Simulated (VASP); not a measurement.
Data:

```yaml
crystal:
  lattice:
    - [2.92448, -2.47321, 0.00000]
    - [2.92448, 2.47321, 0.00000]
    - [0.00000, 0.00000, 5.15743]
  atoms:
    - { symbol: H, position: [0.93892, 0.06108, 0.17540] }
    - { symbol: H, position: [0.06108, 0.93892, 0.67540] }
    - { symbol: Cl, position: [0.75528, 0.24472, 0.99460] }
    - { symbol: Cl, position: [0.24472, 0.75528, 0.49460] }
```

The numbers are results of r2SCAN meta-GGA, VASP's PBE PAW potentials (set 64) (plane waves; VASP), not measurements. Numerical set-up: 400 eV cut-off, 7×7×5 Γ-centred mesh, tetrahedra with Blöchl corrections, potentials H Cl.

Task: Tabulate the total density of states (states/eV per cell) against energy (eV; zero at the valence-band maximum or, without a gap, the Fermi level).

Result: 
(E (eV), DOS (states/eV)): (-9.95, 0.00); (-9.59, 0.00); (-9.23, 0.00); (-8.99, 0.00); (-8.63, 0.00); (-8.27, 0.00); (-7.91, 0.00); (-7.55, 0.00); (-7.19, 0.00); (-6.95, 0.00); (-6.59, 0.00); (-6.23, 0.00); (-5.87, 0.00); (-5.51, 0.00); (-5.27, 0.00); (-4.91, 3.53); (-4.55, 3.87); (-4.19, 3.60); (-3.83, 0.00); (-3.59, 0.00); (-3.23, 0.00); (-2.87, 0.00); (-2.51, 0.00); (-2.15, 0.00); (-1.79, 0.38); (-1.55, 1.35); (-1.19, 4.20); (-0.83, 7.08); (-0.47, 8.41); (-0.11, 0.86); (0.13, 0.00); (0.49, 0.00); (0.85, 0.00); (1.21, 0.00); (1.57, 0.00); (1.81, 0.00); (2.17, 0.00); (2.53, 0.00); (2.89, 0.00); (3.25, 0.00); (3.61, 0.00); (3.85, 0.00); (4.21, 0.00); (4.57, 0.00); (4.93, 0.00); (5.29, 0.00); (5.53, 0.00); (5.89, 0.00); (6.25, 0.00); (6.61, 0.01); (6.97, 0.18); (7.21, 0.75); (7.57, 2.54); (7.93, 2.71); (8.29, 2.82); (8.65, 2.02); (9.01, 0.43); (9.25, 0.74); (9.61, 1.05); (9.97, 1.45)
Within 2 eV below the valence-band maximum the largest weight inside VASP's projection spheres is Cl p.

The structure comes from a measured HCl entry (Cmc2_1) of the Crystallography Open Database, whose conditions weren't checked. It was relaxed first, which changed the volume by -6 %.
